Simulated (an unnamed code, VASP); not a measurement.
# PtC in two plane-wave programs, part 2 of 2

Wanted: the spread between two codes on one cell, functional and k mesh. The cell is generated by rule, not measured, and may not be a known phase. The cell is taken from a series of runs on this material, whose earlier steps may have relaxed, scaled, displaced or heated it; both programs get it as it stands.

VASP 6.6.1 and the unnamed code.

So far: The structure; the unnamed code: zone-centre phonons, PBEsol.

### Step 3. VASP: zone-centre phonons, PBEsol

Level of this step: PBEsol; plane waves and PAW (Pt, C); invented cell (VASP).

The same cell, functional, mesh and smearing now go to VASP, with its own data sets.

Lines of VASP's logs that name or quote its potential files are left out.

INCAR reads:

```
SYSTEM = PtC
PREC = Accurate
ENCUT = 600
EDIFF = 1E-08
NELM = 120
ISMEAR = 1
SIGMA = 0.2
LREAL = .FALSE.
ALGO = Normal
GGA = PS
NBANDS = 13
LASPH = .TRUE.
LORBIT = 11
LWAVE = .FALSE.
LCHARG = .FALSE.
ISIF = 2
IBRION = 8
GGA_COMPAT = .FALSE.
KPAR = 2
```

POSCAR reads:

```
PtC
1.0
   -1.5083857742      1.5083857742      2.4756483698
    1.5083857742     -1.5083857742      2.4756483698
    1.5083857742      1.5083857742     -2.4756483698
Pt C
1 1
Direct
    0.9812493646      0.9812493646      0.0000000000
    0.5654954732      0.5654954732      0.0000000000
```

KPOINTS reads:

```
Automatic mesh
0
Gamma
20 20 20
0 0 0
```

The projector-augmented-wave data sets are Pt and C (PBE family, release 64).

Started as:

```bash
mpirun -np 2 vasp_std
```

Numbers of over 12 decimals in the logs are rounded to 6 here.

What it wrote:

```text
[banner, memory and clock lines left out]
running    2 mpi-ranks, on    1 nodes
 distrk:  each k-point on    1 cores,    2 groups
 distr:  one band on    1 cores,    1 groups

 POSCAR found type information on POSCAR PtC
 POSCAR found :  2 types and       2 ions
|                                                                             |
|               ----> ADVICE to this user running VASP <----                  |
|                                                                             |
|     You enforced a specific xc type in the INCAR file but a different       |
|     [... a line on the potential file left out ...]
|     I HOPE YOU KNOW WHAT YOU ARE DOING!                                     |
|                                                                             |

 LDA part: xc-table for (Slater+PW92), standard interpolation
 POSCAR, INCAR and KPOINTS ok, starting setup
 FFT: planning ... GRIDC
 FFT: planning ... GRID_SOFT
 FFT: planning ... GRID
 WAVECAR not read
 entering main loop
       N       E                     dE             d eps       ncg     rms          rms(c)
DAV:   1     0.619290772802E+02    0.61929E+02   -0.78124E+03 16754   0.114E+03
DAV:   2    -0.139360722444E+02   -0.75865E+02   -0.70297E+02 20136   0.224E+02
DAV:   3    -0.159663494287E+02   -0.20303E+01   -0.20142E+01 19226   0.363E+01
DAV:   4    -0.159760219840E+02   -0.96726E-02   -0.96716E-02 19026   0.292E+00
DAV:   5    -0.159760990667E+02   -0.77083E-04   -0.77081E-04 19636   0.262E-01    0.221E+01
DAV:   6    -0.144145189722E+02    0.15616E+01   -0.11845E+01 17674   0.278E+01    0.109E+01
DAV:   7    -0.141121718668E+02    0.30235E+00   -0.13837E+00 17051   0.105E+01    0.682E+00
DAV:   8    -0.140890508841E+02    0.23121E-01   -0.66228E-02 17441   0.211E+00    0.934E-01
DAV:   9    -0.140866726183E+02    0.23783E-02   -0.51705E-03 18321   0.580E-01    0.225E-01
DAV:  10    -0.140865202812E+02    0.15234E-03   -0.11726E-03 18511   0.262E-01    0.354E-02
DAV:  11    -0.140865202215E+02    0.59612E-07   -0.22659E-05 18351   0.419E-02    0.143E-02
DAV:  12    -0.140865203856E+02   -0.16409E-06   -0.73303E-07 19501   0.708E-03    0.785E-03
DAV:  13    -0.140865201675E+02    0.21818E-06   -0.13312E-07 18561   0.278E-03    0.669E-04
DAV:  14    -0.140865201565E+02    0.10943E-07   -0.90088E-09  9853   0.838E-04    0.212E-04
DAV:  15    -0.140865201564E+02    0.63210E-10   -0.95482E-10  8848   0.294E-04
   1 F= -.14086520E+02 E0= -.14086404E+02  d E =-.349018E-03
 Linear response reoptimize wavefunctions to high precision
DAV:   1    -0.140865201557E+02    0.69940E-09   -0.17413E-10  9798   0.113E-04
DAV:   2    -0.140865201558E+02   -0.15916E-11   -0.22902E-11  8633   0.396E-05
 Linear response DOF=           4
 Linear response progress:
  Degree of freedom:   1/  4
       N       E                     dE             d eps       ncg     rms          rms(c)
RMM:   1    -0.244761329400E+00   -0.24476E+00   -0.24880E-01 92195   0.352E+00
RMM:   2    -0.239608636042E+00    0.51527E-02   -0.59851E-03 84011   0.532E-01    0.219E-01
RMM:   3    -0.239572174849E+00    0.36461E-04   -0.28411E-04 93984   0.117E-01    0.128E-01
RMM:   4    -0.240220993200E+00   -0.64882E-03   -0.46800E-04 94110   0.133E-01    0.243E-02
RMM:   5    -0.240276927941E+00   -0.55935E-04   -0.24379E-05 95723   0.362E-02    0.699E-03
RMM:   6    -0.240308781442E+00   -0.31854E-04   -0.17603E-06 99489   0.894E-03    0.150E-03
RMM:   7    -0.240292973034E+00    0.15808E-04   -0.59539E-08101549   0.225E-03    0.467E-04
RMM:   8    -0.240292172164E+00    0.80087E-06   -0.16375E-08100328   0.765E-04    0.142E-04
RMM:   9    -0.240289432339E+00    0.27398E-05    0.40637E-09103254   0.170E-04    0.190E-05
RMM:  10    -0.240289592643E+00   -0.16030E-06   -0.15019E-08104141   0.308E-05    0.645E-06
RMM:  11    -0.240289579011E+00    0.13632E-07    0.84198E-10103026   0.109E-05    0.173E-06
RMM:  12    -0.240289566043E+00    0.12967E-07    0.49800E-11 94036   0.660E-06    0.452E-07
RMM:  13    -0.240289571017E+00   -0.49738E-08    0.17525E-09 69070   0.514E-06    0.121E-07
 first order change of Fermi-energy   0.76655E-05
 force on displaced ion       1 direction 1 :  -0.546   0.000   0.000
 Linear response progress:
  Degree of freedom:   2/  4
       N       E                     dE             d eps       ncg     rms          rms(c)
RMM:   1    -0.245367873721E+00   -0.24537E+00   -0.25097E-01 27790   0.348E+00
RMM:   2    -0.239643837323E+00    0.57240E-02   -0.57826E-03 25253   0.511E-01    0.290E-01
RMM:   3    -0.239187295259E+00    0.45654E-03   -0.42365E-04 28243   0.137E-01    0.172E-01
RMM:   4    -0.239361907872E+00   -0.17461E-03   -0.33173E-04 29328   0.113E-01    0.645E-02
RMM:   5    -0.239509302455E+00   -0.14739E-03   -0.33689E-05 29334   0.358E-02    0.200E-02
RMM:   6    -0.239515525172E+00   -0.62227E-05   -0.90968E-06 27998   0.197E-02    0.257E-03
RMM:   7    -0.239504686124E+00    0.10839E-04   -0.61384E-07 30025   0.536E-03    0.138E-03
RMM:   8    -0.239487987555E+00    0.16699E-04   -0.16843E-08 30754   0.971E-04    0.235E-04
RMM:   9    -0.239486846503E+00    0.11411E-05   -0.44895E-09 30581   0.455E-04    0.593E-05
RMM:  10    -0.239486169627E+00    0.67688E-06   -0.63377E-10 31614   0.876E-05    0.172E-05
RMM:  11    -0.239486208263E+00   -0.38636E-07   -0.90090E-09 31794   0.222E-05    0.425E-06
RMM:  12    -0.239486211341E+00   -0.30780E-08   -0.25440E-09 31536   0.997E-06    0.144E-06
 first order change of Fermi-energy  -0.15178E+01
 force on displaced ion       1 direction 3 :  -0.000  -0.000 -10.768
 Linear response progress:
  Degree of freedom:   3/  4
       N       E                     dE             d eps       ncg     rms          rms(c)
RMM:   1    -0.114385204204E+00   -0.11439E+00    0.39633E-02123200   0.201E+00
RMM:   2    -0.111981708899E+00    0.24035E-02   -0.19515E-03 84163   0.361E-01    0.154E-01
RMM:   3    -0.112138735642E+00   -0.15703E-03   -0.37352E-04 87875   0.121E-01    0.830E-02
RMM:   4    -0.112589844349E+00   -0.45111E-03   -0.20590E-04 86328   0.869E-02    0.225E-02
RMM:   5    -0.112616779063E+00   -0.26935E-04   -0.50709E-06 87766   0.178E-02    0.183E-03
RMM:   6    -0.112617017542E+00   -0.23848E-06   -0.21541E-08 89833   0.205E-03    0.995E-04
RMM:   7    -0.112615732519E+00    0.12850E-05   -0.15063E-08 89900   0.547E-04    0.160E-04
RMM:   8    -0.112615870200E+00   -0.13768E-06   -0.84829E-09 93635   0.934E-05    0.570E-05
RMM:   9    -0.112615612748E+00    0.25745E-06   -0.13958E-09 92583   0.338E-05    0.444E-06
RMM:  10    -0.112615614791E+00   -0.20431E-08   -0.67629E-10 94254   0.840E-06    0.136E-06
 first order change of Fermi-energy   0.50473E-04
 force on displaced ion       2 direction 1 :  -0.546  -0.000   0.000
 Linear response progress:
  Degree of freedom:   4/  4
       N       E                     dE             d eps       ncg     rms          rms(c)
RMM:   1    -0.110488689498E+00   -0.11049E+00    0.42752E-02 36467   0.199E+00
RMM:   2    -0.106629013533E+00    0.38597E-02   -0.18360E-03 25486   0.353E-01    0.246E-01
RMM:   3    -0.106899484369E+00   -0.27047E-03   -0.19669E-04 25540   0.933E-02    0.132E-01
RMM:   4    -0.107264061745E+00   -0.36458E-03   -0.83583E-05 24615   0.631E-02    0.381E-02
RMM:   5    -0.107290465491E+00   -0.26404E-04   -0.53617E-06 26469   0.167E-02    0.159E-02
RMM:   6    -0.107239560353E+00    0.50905E-04   -0.13630E-06 26510   0.771E-03    0.962E-04
RMM:   7    -0.107239263339E+00    0.29701E-06   -0.18941E-08 27495   0.112E-03    0.541E-04
RMM:   8    -0.107236899760E+00    0.23636E-05   -0.35706E-09 27543   0.590E-04    0.868E-05
RMM:   9    -0.107236759652E+00    0.14011E-06   -0.51819E-09 28084   0.122E-04    0.468E-05
RMM:  10    -0.107236770189E+00   -0.10537E-07   -0.61697E-10 27994   0.314E-05    0.773E-06
RMM:  11    -0.107236753221E+00    0.16968E-07    0.42136E-09 27381   0.686E-06    0.973E-07
RMM:  12    -0.107236756257E+00   -0.30358E-08   -0.13614E-09 18513   0.302E-06    0.373E-07
 first order change of Fermi-energy   0.15175E+01
 force on displaced ion       2 direction 3 :  -0.000  -0.000 -10.765
 Linear response finished
```

From OUTCAR (step 3):

```text
ion  position               nearest neighbor table
   1  0.981  0.981  0.000-   2 2.06   2 2.17   2 2.17   2 2.17   2 2.17
   2  0.565  0.565  0.000-   1 2.06   1 2.17   1 2.17   1 2.17   1 2.17

  LATTYP: Found a body centered tetragonal cell.
 ALAT       =     3.0167715484
 C/A-ratio  =     1.6412567741

 Subroutine GETGRP returns: Found  8 space group operations
 (whereof  8 operations were pure point group operations)

The static configuration has the point symmetry C_4v.

 Found    641 irreducible k-points:

   k-points           NKPTS =    641   k-points in BZ     NKDIM =    641   number of bands    NBANDS=     13

   dimension x,y,z NGX =    28 NGY =   28 NGZ =   28
   dimension x,y,z NGXF=    56 NGYF=   56 NGZF=   56

   ENCUT  =  600.0 eV  44.10 Ry    6.64 a.u.   6.53  6.53  6.53*2*pi/ulx,y,z

   NELECT =      14.0000    total number of electrons

 k-points in reciprocal lattice and weights: Automatic mesh
   0.00000000  0.00000000  0.00000000       0.000
   0.05000000  0.00000000  0.00000000       0.001
   0.10000000  0.00000000 -0.00000000       0.001
   0.15000000  0.00000000  0.00000000       0.001
   0.20000000  0.00000000 -0.00000000       0.001
   0.25000000 -0.00000000  0.00000000       0.001
   0.30000000  0.00000000  0.00000000       0.001
   0.35000000  0.00000000 -0.00000000       0.001
   0.40000000  0.00000000  0.00000000       0.001
[...]
-0.45000000 -0.45000000  0.45000000       0.000
   0.50000000  0.50000000  0.50000000       0.000

 average (electrostatic) potential at core
       1 -64.5599       2 -45.9228

  Total        0.0097713      0.0097713      0.0643152      0.0000000      0.0000000      0.0000000
  in kB        0.6948488      0.6948488      4.5735166      0.0000000      0.0000000      0.0000000
  external PRESSURE =       1.9877380 kB  Pullay stress =       0.0000000 kB

  energy-cutoff  :      600.00
  volume of cell :       22.53
      direct lattice vectors                 reciprocal lattice vectors
    -1.508385774  1.508385774  2.475648370     0.000000000  0.331480188  0.201967293
     1.508385774 -1.508385774  2.475648370     0.331480188  0.000000000  0.201967293
     1.508385774  1.508385774 -2.475648370     0.331480188  0.331480188  0.000000000

 POSITION                                       TOTAL-FORCE (eV/Angst)
 -----------------------------------------------------------------------------------
      0.00000      0.00000      4.85846         0.000000      0.000000      0.030472
      0.00000      0.00000      2.79994        -0.000000     -0.000000     -0.030472
 -----------------------------------------------------------------------------------
    total drift:                               -0.000000     -0.000000     -0.000283

 Eigenvectors and eigenvalues of the dynamical matrix
 ----------------------------------------------------

   1 f  =   15.249018 THz    95.812406 2PiTHz  508.652488 cm-1    63.064843 meV
             X         Y         Z           dx          dy          dz
      0.000000  0.000000  4.858457     0.000000    0.000000   -0.240858
      0.000000  0.000000  2.799936     0.000000    0.000000    0.970560

   2 f  =    3.432979 THz    21.570045 2PiTHz  114.511866 cm-1    14.197655 meV
             X         Y         Z           dx          dy          dz
      0.000000  0.000000  4.858457    -0.240983    0.000000    0.000000
      0.000000  0.000000  2.799936     0.970529    0.000000    0.000000

   3 f  =    3.432979 THz    21.570045 2PiTHz  114.511866 cm-1    14.197655 meV
             X         Y         Z           dx          dy          dz
      0.000000  0.000000  4.858457     0.000000    0.240983    0.000000
      0.000000  0.000000  2.799936     0.000000   -0.970529    0.000000

   4 f/i=    0.000459 THz     0.002885 2PiTHz    0.015318 cm-1     0.001899 meV
             X         Y         Z           dx          dy          dz
      0.000000  0.000000  4.858457     0.000000   -0.000000    0.970560
      0.000000  0.000000  2.799936     0.000000   -0.000000    0.240858

   5 f/i=    0.000544 THz     0.003416 2PiTHz    0.018133 cm-1     0.002248 meV
             X         Y         Z           dx          dy          dz
      0.000000  0.000000  4.858457    -0.970529    0.000000    0.000000
      0.000000  0.000000  2.799936    -0.240983    0.000000    0.000000

   6 f/i=    0.000544 THz     0.003416 2PiTHz    0.018133 cm-1     0.002248 meV
             X         Y         Z           dx          dy          dz
      0.000000  0.000000  4.858457     0.000000   -0.970529   -0.000000
      0.000000  0.000000  2.799936     0.000000   -0.240983   -0.000000

 ELASTIC MODULI CONTR FROM IONIC RELAXATION (kBar)
 Direction    XX          YY          ZZ          XY          YZ          ZX
 --------------------------------------------------------------------------------
 XX          -0.8100     -0.8100    -30.7113      0.0000      0.0000      0.0000
 YY          -0.8100     -0.8100    -30.7113      0.0000      0.0000      0.0000
 ZZ         -30.7113    -30.7113  -1164.4577      0.0000      0.0000      0.0000
 XY           0.0000      0.0000      0.0000     -0.0000      0.0000      0.0000
 YZ           0.0000      0.0000      0.0000      0.0000  -6424.6553     -0.0000
 ZX           0.0000      0.0000      0.0000      0.0000     -0.0000  -8153.4381
 --------------------------------------------------------------------------------
```

### Step 4. Side by side

Known differences besides the potentials themselves: the data sets hold 22 valence electrons in the unnamed code (on its default PAW (the set named soft_2) files) and 14 in VASP; the cutoff is 420 eV in the unnamed code and 600 eV in VASP; the unnamed code makes its cores anew for this functional, VASP keeps those of its PBE data sets. Total energies have different zeros and are not compared.

Both answers:

```
                  quantity  unnamed  VASP  difference
optical mode 1 to 2 (cm⁻¹)    88.3  114.5    -22.87 %
     optical mode 3 (cm⁻¹)   503.1  508.7     -1.09 %
```

Modes are paired by rising frequency, not by their patterns, so a pair may set unlike modes beside each other; they are those without the splitting of longitudinal modes.

### Step 5. Further runs

Further runs change the set-up of one program: the unnamed code's method, potentials or start, or VASP's data sets, cutoff or form of LDA. The table gives the unnamed code less VASP for each quantity, since a change that brings one quantity closer may part another.

```
                                   run  optical mode 1 to 2 (%)  optical mode 3 (%)
                              as above                      -23                -1.1
VASP with the data sets Pt_sv_GW and C                     -9.2               -0.15
```

### Step 6. Outcome

| Item | Value |
| --- | --- |
| r.m.s. difference of the optical zone-centre modes, each program's sorted by frequency (zone-centre phonons, PBEsol) | 22 cm⁻¹ |
| difference in optical mode 1 to 2 (zone-centre phonons, PBEsol) | -22.9 % |

In words: The r.m.s. difference of the optical zone-centre modes, each program's sorted by frequency is 22 cm⁻¹ (zone-centre phonons, PBEsol). The data sets hold unlike numbers of valence electrons (22 in the unnamed code and 14 in VASP), so part of the differences may come from the potentials. Among the rows given in per cent, the largest difference of the zone-centre phonons, PBEsol pair is in optical mode 1 to 2, -22.9 %. Zone-centre phonons, PBEsol, VASP with the data sets Pt_sv_GW and C: the difference in optical mode 1 to 2 goes from -23 to -9.2 %; the difference in optical mode 3 goes from -1.1 to -0.15 %. How closely two codes agree says nothing of how well the functional describes the real material.

[Lines on the potential files, build, host, timing and source positions are cut from VASP's logs without a mark.]

[Logs are printed without paths, hosts, clocks, repeated set-up lines and the standing remarks that a program may print on its own settings, such as how far it seeks lower states.]

[Hosts, paths, dates, database ids (printed as entryN), source tags and the programs' standing remarks are cut or masked in the printed files.]

[VASP runs that did not converge can be left out without a line of their own.]
